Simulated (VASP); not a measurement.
# YP in VASP 6.6.1, single-point calculation

INCAR

```
IBRION = -1
NELM = 63
EDIFF = 1E-7
SIGMA = 0.02
ENCUT = 520
NSW = 0
ISMEAR = -1
LREAL = .FALSE.
LWAVE = .FALSE.
LASPH = .TRUE.
LCHARG = .FALSE.
PREC = Accurate
ISIF = 2
NBANDS = 15
GGA = PS
```

KPOINTS

```
KPOINTS created by Atomic Simulation Environment
0
Gamma
3 3 3
0 0 0
```

POSCAR

```
Y  P
 1.0000000000000000
     0.0291000000000000    5.4237000000000002    5.5308500000000000
     5.5166800000000000    0.0797500000000000    5.4802099999999996
     5.5659999999999998    5.4223800000000004    0.0304200000000000
 Y   P
   1   1
Cartesian
 10.7271265599999985  5.2377308900000008  5.4730711700000008
  5.5016628719999998  4.9525470199999999  5.6322824240000005
```

The recommended PBE PAW datasets give the neutral cell 16 valence electrons.

Command

```
mpirun -np 1 vasp_std
```

OSZICAR

```
N       E                     dE             d eps       ncg     rms          rms(c)
DAV:   1     0.314141111958E+02    0.31414E+02   -0.56196E+03   548   0.732E+02
DAV:   2    -0.331932283367E+01   -0.34733E+02   -0.30175E+02   591   0.113E+02
DAV:   3    -0.954208545103E+01   -0.62228E+01   -0.61513E+01   657   0.307E+01
DAV:   4    -0.981176862281E+01   -0.26968E+00   -0.26860E+00   624   0.694E+00
DAV:   5    -0.981700955528E+01   -0.52409E-02   -0.52399E-02   611   0.107E+00    0.814E+00
DAV:   6    -0.801885324261E+01    0.17982E+01   -0.17393E+01   582   0.104E+01    0.123E+01
DAV:   7    -0.509150112618E+01    0.29274E+01   -0.25059E+01   499   0.706E+00    0.428E+00
DAV:   8    -0.486196536361E+01    0.22954E+00   -0.40274E-01   420   0.232E+00    0.378E+00
DAV:   9    -0.472129265360E+01    0.14067E+00   -0.24265E-02   791   0.567E-01    0.367E+00
DAV:  10    -0.484999552174E+01   -0.12870E+00   -0.11555E-02   441   0.668E-01    0.384E+00
...
DAV:  34    -0.362573006078E+01   -0.61096E-04   -0.26856E-05   519   0.263E-02    0.658E-02
DAV:  35    -0.362576922260E+01   -0.39162E-04   -0.81426E-06   482   0.140E-02    0.495E-02
DAV:  36    -0.362580369619E+01   -0.34474E-04   -0.12602E-05   434   0.197E-02    0.264E-02
DAV:  37    -0.362581524617E+01   -0.11550E-04   -0.97581E-06   498   0.155E-02    0.137E-02
DAV:  38    -0.362581650660E+01   -0.12604E-05   -0.86191E-07   595   0.487E-03    0.876E-03
DAV:  39    -0.362581680446E+01   -0.29786E-06   -0.43670E-07   466   0.362E-03    0.506E-03
DAV:  40    -0.362581715358E+01   -0.34912E-06   -0.12041E-07   469   0.197E-03    0.284E-03
DAV:  41    -0.362581729187E+01   -0.13829E-06   -0.31608E-08   231   0.113E-03    0.190E-03
DAV:  42    -0.362581730672E+01   -0.14855E-07   -0.19155E-08   231   0.870E-04
   1 F= -.36258173E+01 E0= -.36172883E+01  d E =-.170580E-01
```

It converged. Results: gap between bands v and c on the k mesh 0.00 eV; least direct gap on the k mesh 0.02 eV; pressure -1.3 GPa; largest force 0.30 eV/Å. Band v is the last that the valence electrons fill when counted band by band, and c is the next.

Q: What is wrong with this input?

A: Cell typed in bohr. On sound settings PBEsol gives a gap of -0.01 eV on its mesh and a pressure of -6.0 GPa for the intended cell.

Time and hardware: the VASP run behind this (2 atoms in its input) needed 4.2 min of wall time on one MPI rank of Intel Xeon Platinum 8488C. The host was shared, so the time is rough.
